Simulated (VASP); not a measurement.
Computed with PBEsol GGA, VASP's PBE PAW potentials (set 64) (plane waves; VASP).

A VASP calculation is set up with these files.

### KPOINTS
```
kpoints
0
G
  6 6 5
```

### POSCAR
```
CaGaGeH
1.0
  4.1183864037   0.0000000000   0.0000000000
 -2.0591932019   3.5666276770   0.0000000000
  0.0000000000   0.0000000000   4.5949705273
Ca Ga Ge H
1 1 1 1
Cart
 -0.0000020592   2.3777529735   4.5808473018
  0.0000000000   0.0000000000   2.5764356629
  2.0591952610   1.1888747035   1.9367354904
  0.0000000000   0.0000000000   4.3177815200
```

INCAR:
```
ALGO  =  Normal
EDIFF  =  1E-6
EDIFFG  =  -0.02
ENCUT  =  400
GGA  =  PS
IBRION  =  2
ISIF  =  3
ISMEAR  =  0
LASPH  =  T
LCHARG  =  F
LMAXMIX  =  4
LREAL  =  F
LWAVE  =  F
NELM  =  100
NSW  =  60
PREC  =  Accurate
SIGMA  =  0.05
SYSTEM  =  CaGaGeH
```

POTCAR, in this order: Ca_sv Ga_d Ge_d H (PBE.64 set). Program: vasp_std.

Problem. Estimate the energy per atom (σ→0), volume per atom.

Solution. 
```yaml
energy per atom (σ→0): -3.900 eV/atom
volume_per_atom: 16.81 Å³/atom
```

File OSZICAR:
```
...
       N       E                     dE             d eps       ncg     rms          rms(c)
DAV:   1    -0.156044891168E+02   -0.35105E-02   -0.13261E-01  1441   0.364E+00    0.340E-01
DAV:   2    -0.156022119032E+02    0.22772E-02   -0.70873E-03  1536   0.113E+00    0.192E-01
DAV:   3    -0.156012525032E+02    0.95940E-03   -0.23109E-03  1765   0.588E-01    0.325E-02
DAV:   4    -0.156012445990E+02    0.79041E-05   -0.43012E-04  1735   0.228E-01    0.188E-02
DAV:   5    -0.156012413084E+02    0.32906E-05   -0.27909E-05  1810   0.473E-02    0.651E-03
DAV:   6    -0.156012404303E+02    0.87813E-06   -0.25531E-06  1211   0.207E-02
   5 F= -.15601240E+02 E0= -.15601240E+02  d E =-.630924E-03
```

The structure comes from a computed database's CaGaGeH entry (P3m1); how it stands against other phases isn't given here. This run relaxes it. Symmetry was kept, so distortions that lower it aren't found. The start is the result of an earlier pass.
